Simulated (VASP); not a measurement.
Data:

```yaml
crystal:
  lattice:
    - [0.00000, 2.74121, 2.74121]
    - [2.74121, 0.00000, 2.74121]
    - [2.74121, 2.74121, 0.00000]
  atoms:
    - { symbol: Ce, position: [0.00000, 0.00000, 0.00000] }
    - { symbol: H, position: [0.75000, 0.75000, 0.75000] }
    - { symbol: H, position: [0.25000, 0.25000, 0.25000] }
```

Level of theory: r2SCAN meta-GGA, VASP's PBE PAW potentials (set 64) (plane waves; VASP 6.6.1). Settings: 480 eV cut-off, 10×10×10 Γ-centred mesh, first-order Methfessel-Paxton smearing of 0.10 eV, potentials Ce H.

The run has a spin-polarised start.

Each row applies one change to this cell, which was relaxed at other settings and keeps the small stress of the first row; at a fixed cut-off the stress holds a Pulay part, so it need not integrate to ΔE exactly. Stress is in GPa, positive when the cell is compressed.

| change | ΔE (meV/atom) | σxx | σyy | σzz | largest shear component, with its sign (GPa) | largest force (eV/Å) | moment (μB) |
|---|---|---|---|---|---|---|---|
| none | 0.0 | -0.16 | -0.16 | -0.16 | 0.00 | 0.000 | 1.06 |
| biaxial strain of -1.0 % in the xz plane | 1.6 | 1.15 | 0.71 | 1.15 | 0.00 | 0.000 | 0.99 |
| isotropic strain of +2.0 % | ? | ? | ? | ? | ? | ? | ? |
| isotropic strain of -1.0 % | 2.9 | 1.67 | 1.67 | 1.67 | 0.00 | 0.000 | 0.96 |

Q: Complete the blanks.

A: 
- isotropic strain of +2.0 %, ΔE (meV/atom): 6.1
- isotropic strain of +2.0 %, σxx: -3.07
- isotropic strain of +2.0 %, σyy: -3.07
- isotropic strain of +2.0 %, σzz: -3.07
- isotropic strain of +2.0 %, largest shear component, with its sign (GPa): 0.00
- isotropic strain of +2.0 %, largest force (eV/Å): 0.000
- isotropic strain of +2.0 %, moment (μB): 1.21

Failed runs are left out, and for metals the shear rows, which the mesh's noise covers.

The structure comes from a computed database's CeH2 entry (Fm-3m); how it stands against other phases isn't given here. The spin order is the one that the start imposed; others were not tried in this run, nor were other occupations of the Ce 4f shell, which is treated without a Hubbard U and may have lower states.
